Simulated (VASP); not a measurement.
Calculation: modified Becke-Johnson potential (mBJ) with spin-orbit coupling, VASP's PBE PAW potentials (set 64) (plane waves; VASP 6.6.1).

Input for VASP

### POSCAR
```
BaTiO3
1
    4.0336939975     0.0000000000     0.0000000000
    0.0000000000     4.0336939975     0.0000000000
    0.0000000000     0.0000000000     4.0336939975
Ba Ti O
1 1 3
Direct
  0.5000000000   0.5000000000   0.5000000000
  0.0000000000   0.0000000000   0.0000000000
  0.5000000000   0.0000000000   0.0000000000
  0.0000000000   0.5000000000   0.0000000000
  0.0000000000   0.0000000000   0.5000000000
```

### INCAR
```
SYSTEM = BaTiO3
PREC = Accurate; ENCUT = 500; LREAL = F
LASPH = T
EDIFF = 1E-6; NELM = 200; ALGO = Normal
LMAXMIX = 4; LMIXTAU = T
ISMEAR = 0; SIGMA = 0.05
METAGGA = MBJ; GGA_COMPAT = F
MAGMOM = 0 0 0 0 0 0 0 0 0 0 0 0 0 0 0
LSORBIT = T
ISIF = 0
LWAVE = F; LCHARG = F
```

KPOINTS:
```
Automatic mesh
0
Gamma
4 4 4
0 0 0
```

File KPOINTS_OPT:
```
k-points along high-symmetry lines
6
Line-mode
Reciprocal
  0.000000   0.000000   0.000000 ! GAMMA
  0.000000   0.500000   0.000000 ! X

  0.000000   0.500000   0.000000 ! X
  0.500000   0.500000   0.000000 ! M

  0.500000   0.500000   0.000000 ! M
  0.000000   0.000000   0.000000 ! GAMMA

  0.000000   0.000000   0.000000 ! GAMMA
  0.500000   0.500000   0.500000 ! R

  0.500000   0.500000   0.500000 ! R
  0.000000   0.500000   0.000000 ! X

  0.500000   0.500000   0.500000 ! R
  0.500000   0.500000   0.000000 ! M
```

POTCAR, in this order: Ba_sv Ti_sv O (PBE.64 set). Program: vasp_ncl. Read from the step before: WAVECAR.

OSZICAR:
```
...
DAV: 161     0.472436762349E+03    0.94939E+00   -0.57262E+00  1048   0.174E+01    0.308E+00
DAV: 162     0.472015036833E+03   -0.42173E+00   -0.42427E+00  1056   0.152E+01    0.279E+00
DAV: 163     0.472038493406E+03    0.23457E-01   -0.59451E-01  1200   0.808E+00    0.261E+00
DAV: 164     0.472113442507E+03    0.74949E-01   -0.19761E-01  1008   0.511E+00    0.257E+00
DAV: 165     0.471823492563E+03   -0.28995E+00   -0.21405E+00   968   0.123E+01    0.239E+00
DAV: 166     0.471471611682E+03   -0.35188E+00   -0.17455E-01  1224   0.292E+00    0.224E+00
DAV: 167     0.472040203954E+03    0.56859E+00   -0.20703E+01   976   0.330E+01    0.268E+00
DAV: 168     0.472424638126E+03    0.38443E+00   -0.28008E+00  1016   0.125E+01    0.229E+00
DAV: 169     0.472376023398E+03   -0.48615E-01   -0.13027E+00  1080   0.794E+00    0.268E+00
DAV: 170     0.472372764056E+03   -0.32593E-02   -0.81736E-02  1056   0.234E+00    0.275E+00
DAV: 171     0.471631881062E+03   -0.74088E+00   -0.66924E+00  1000   0.189E+01    0.336E+00
DAV: 172     0.470542148530E+03   -0.10897E+01   -0.29822E+00  1160   0.119E+01    0.365E+00
DAV: 173     0.470990459762E+03    0.44831E+00   -0.24855E-01  1128   0.341E+00    0.350E+00
DAV: 174     0.472059569362E+03    0.10691E+01   -0.15610E+00  1080   0.856E+00    0.316E+00
DAV: 175     0.472845323253E+03    0.78575E+00   -0.40370E+00  1040   0.136E+01    0.259E+00
DAV: 176     0.472621644133E+03   -0.22368E+00   -0.20313E-01  1000   0.326E+00    0.274E+00
DAV: 177     0.472074804286E+03   -0.54684E+00   -0.24371E+00  1008   0.110E+01    0.321E+00
DAV: 178     0.472183229328E+03    0.10843E+00   -0.30648E-02  1152   0.111E+00    0.316E+00
DAV: 179     0.471980308620E+03   -0.20292E+00   -0.11537E-01  1032   0.229E+00    0.326E+00
DAV: 180     0.472916301394E+03    0.93599E+00   -0.43545E+00  1032   0.139E+01    0.264E+00
DAV: 181     0.473039789988E+03    0.12349E+00   -0.29713E-01  1008   0.379E+00    0.245E+00
DAV: 182     0.473147426754E+03    0.10764E+00   -0.12488E-01  1000   0.293E+00    0.249E+00
DAV: 183     0.472628194563E+03   -0.51923E+00   -0.23902E+00  1008   0.107E+01    0.292E+00
DAV: 184     0.472798940359E+03    0.17075E+00   -0.20468E-01  1008   0.331E+00    0.276E+00
DAV: 185     0.472838400924E+03    0.39461E-01   -0.22684E-02  1008   0.112E+00    0.275E+00
DAV: 186     0.472665106783E+03   -0.17329E+00   -0.25249E-01   992   0.363E+00    0.293E+00
DAV: 187     0.472487175094E+03   -0.17793E+00   -0.32653E-01   976   0.466E+00    0.296E+00
DAV: 188     0.472876021093E+03    0.38885E+00   -0.85773E-01  1096   0.636E+00    0.264E+00
DAV: 189     0.472883953549E+03    0.79325E-02   -0.36856E-02  1064   0.166E+00    0.266E+00
DAV: 190     0.472359825248E+03   -0.52413E+00   -0.12307E+00   984   0.806E+00    0.292E+00
DAV: 191     0.472581247264E+03    0.22142E+00   -0.41781E-01  1016   0.464E+00    0.275E+00
DAV: 192     0.471161986652E+03   -0.14193E+01   -0.70559E+00   968   0.191E+01    0.315E+00
DAV: 193     0.470077382108E+03   -0.10846E+01   -0.16636E+00  1120   0.905E+00    0.347E+00
DAV: 194     0.470417042894E+03    0.33966E+00   -0.11368E-01  1080   0.229E+00    0.335E+00
DAV: 195     0.464256121493E+03   -0.61609E+01   -0.20406E+01  1208   0.283E+01    0.489E+00
DAV: 196     0.465662334741E+03    0.14062E+01   -0.75757E-01  1152   0.610E+00    0.463E+00
DAV: 197     0.473201198631E+03    0.75389E+01   -0.13627E+02   992   0.772E+01    0.186E+00
DAV: 198     0.472273007667E+03   -0.92819E+00   -0.40153E+00   976   0.173E+01    0.196E+00
DAV: 199     0.471834155695E+03   -0.43885E+00   -0.25902E-01  1176   0.345E+00    0.214E+00
DAV: 200     0.472216041525E+03    0.38189E+00   -0.35304E-01   984   0.413E+00
   1 F= 0.47221604E+03 E0= 0.47221604E+03  d E =-.152901E-29  mag=    -0.0000     0.0000    -0.0000
       N       E                     dE             ncg
       N       E                     dE             ncg
       N       E                     dE             ncg
       N       E                     dE             ncg
```

Problem. The electronic loop did not converge. What happens with NELM = 300, IMIX = 1, AMIX = 0.1?

Solution. The program stopped with an error.
File OSZICAR:
```
...
DAV: 235     0.465892044464E+03   -0.50653E+02   -0.26466E+02  1456   0.995E+01    0.194E+01
DAV: 236     0.493947995652E+03    0.28056E+02   -0.63045E+02  1128   0.148E+02    0.136E+01
DAV: 237    -0.448363142977E+03   -0.94231E+03   -0.79221E+03  1432   0.726E+02    0.332E+01
DAV: 238     0.434033158031E+03    0.88240E+03   -0.54114E+03  1280   0.357E+02    0.475E+01
DAV: 239     0.451053086569E+03    0.17020E+02   -0.20547E+03  1488   0.137E+02    0.753E+01
DAV: 240     0.460550316440E+03    0.94972E+01   -0.21813E+03  1496   0.171E+02    0.210E+01
DAV: 241     0.506314031564E+03    0.45764E+02   -0.56683E+02  1336   0.177E+02    0.144E+01
DAV: 242     0.493581934924E+03   -0.12732E+02   -0.18195E+02  1184   0.873E+01    0.166E+01
DAV: 243     0.176701294139E+03   -0.31688E+03   -0.30232E+03  1272   0.429E+02    0.225E+01
DAV: 244     0.474109618521E+03    0.29741E+03   -0.25338E+03  1144   0.291E+02    0.522E+01
DAV: 245     0.436582737914E+03   -0.37527E+02   -0.17891E+03  1488   0.156E+02    0.497E+01
DAV: 246     0.464706785946E+03    0.28124E+02   -0.23198E+03  1360   0.196E+02    0.208E+01
DAV: 247     0.501328919017E+03    0.36622E+02   -0.25260E+02  1168   0.170E+02    0.142E+01
DAV: 248     0.481420701522E+03   -0.19908E+02   -0.87635E+02  1152   0.320E+02    0.125E+01
DAV: 249     0.145270720768E+03   -0.33615E+03   -0.30784E+03  1616   0.377E+02    0.234E+01
DAV: 250     0.448544273095E+03    0.30327E+03   -0.49441E+03  1280   0.466E+02    0.120E+01
DAV: 251     0.508171479215E+03    0.59627E+02   -0.65593E+02  1048   0.172E+02    0.137E+01
DAV: 252     0.492443597642E+03   -0.15728E+02   -0.12431E+02  1192   0.674E+01    0.136E+01
DAV: 253     0.484882815367E+03   -0.75608E+01   -0.31280E+01  1200   0.454E+01    0.129E+01
DAV: 254     0.494251825024E+03    0.93690E+01   -0.99894E+01  1080   0.765E+01    0.896E+00
DAV: 255     0.493123982029E+03   -0.11278E+01   -0.25753E+01  1144   0.433E+01    0.965E+00
DAV: 256     0.485497444487E+03   -0.76265E+01   -0.25975E+02  1232   0.140E+02    0.830E+00
DAV: 257     0.482331962864E+03   -0.31655E+01   -0.22169E+02  1144   0.134E+02    0.837E+00
DAV: 258     0.442694771135E+03   -0.39637E+02   -0.57796E+02  1224   0.223E+02    0.118E+01
DAV: 259     0.490359909922E+03    0.47665E+02   -0.12413E+03  1096   0.206E+02    0.823E+00
DAV: 260     0.500555874514E+03    0.10196E+02   -0.14519E+02  1128   0.931E+01    0.674E+00
DAV: 261    -0.477344651604E+04   -0.52740E+04   -0.53559E+04  1472   0.239E+03    0.125E+02
DAV: 262     0.301617880194E+03    0.50751E+04   -0.11887E+04  1456   0.663E+02    0.975E+01
DAV: 263     0.466300923484E+03    0.16468E+03   -0.37854E+03  1496   0.209E+02    0.421E+01
DAV: 264     0.464482078099E+03   -0.18188E+01   -0.20881E+03  1520   0.268E+02    0.205E+01
DAV: 265     0.274001073364E+03   -0.19048E+03   -0.24097E+03  1584   0.393E+02    0.248E+01
DAV: 266     0.502360217157E+03    0.22836E+03   -0.15991E+03  1184   0.271E+02    0.208E+01
DAV: 267     0.493019467691E+03   -0.93407E+01   -0.46403E+02  1352   0.124E+02    0.131E+01
DAV: 268    -0.727438966603E+02   -0.56576E+03   -0.55558E+03  1416   0.131E+02    0.117E+01
DAV: 269     0.777897502262E+02    0.15053E+03   -0.45604E+03  1208   0.155E+02    0.123E+01
DAV: 270    -0.301367862887E+07   -0.30138E+07   -0.23717E+07  1696   0.119E+03    0.153E+02
DAV: 271    -0.782291228651E+03    0.30129E+07   -0.42897E+04  1416   0.374E+03    0.191E+02
DAV: 272    -0.669331072537E+04   -0.59110E+04   -0.56943E+04  1176   0.637E+02    0.232E+01
DAV: 273    -0.157124600655E+07   -0.15646E+07   -0.15720E+07  1376   0.407E+02    0.258E+01
DAV: 274    -0.544400555091E+05    0.15168E+07   -0.32623E+05  1664   0.702E+02    0.256E+02
```

The structure comes from a computed database's BaTiO3 entry (Pm-3m); how it stands against other phases isn't given here. The cell's shape comes from a PBE relaxation.
